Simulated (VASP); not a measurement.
```xyz
3
Lattice="1.8022 -3.1215 0.0000 1.8022 3.1215 0.0000 0.0000 0.0000 5.5650" Properties=species:S:1:pos:R:3 pbc="T T T"
Zr     0.0000     0.0000     0.0000
S      1.8022     1.0405     1.4664
S      1.8022    -1.0405     4.0986
```

Level of theory: PBE GGA, VASP's PBE PAW potentials (set 64) (plane waves; VASP). Numerical set-up: 500 eV cut-off, 7×7×4 Γ-centred mesh, Gaussian smearing of 0.050 eV, potentials Zr_sv S.

Energy and stress use the plane-wave basis of the starting cell. Without a dispersion term in the relaxation, distances and binding between the weakly bound layers, chains or molecules are unreliable, and so is what depends on them.

Problem. The ions, cell shape and volume at an external pressure of 10.0 GPa are relaxed. What does this cell relax into?

Solution. 
```xyz
3
Lattice="1.7675 -3.0615 0.0000 1.7675 3.0615 0.0000 0.0000 0.0000 5.3836" Properties=species:S:1:pos:R:3 pbc="T T T"
Zr     1.7675    -3.0615     0.0000
S      1.7675     1.0205     1.4803
S      1.7675    -1.0205     3.9032
```
Space group P-3m1 (164), at a tolerance of 0.03 Å.

Problem. How do energy and volume change from the first to the last step?

Solution. The energy (σ→0) changes by +66.4 meV/atom and the volume by -6.9 %, in 7 ionic steps.

The compound is ZrS2 in the 1T layered structure. This run relaxes it under an external pressure of 10 GPa. Symmetry was kept, so distortions that lower it aren't found.
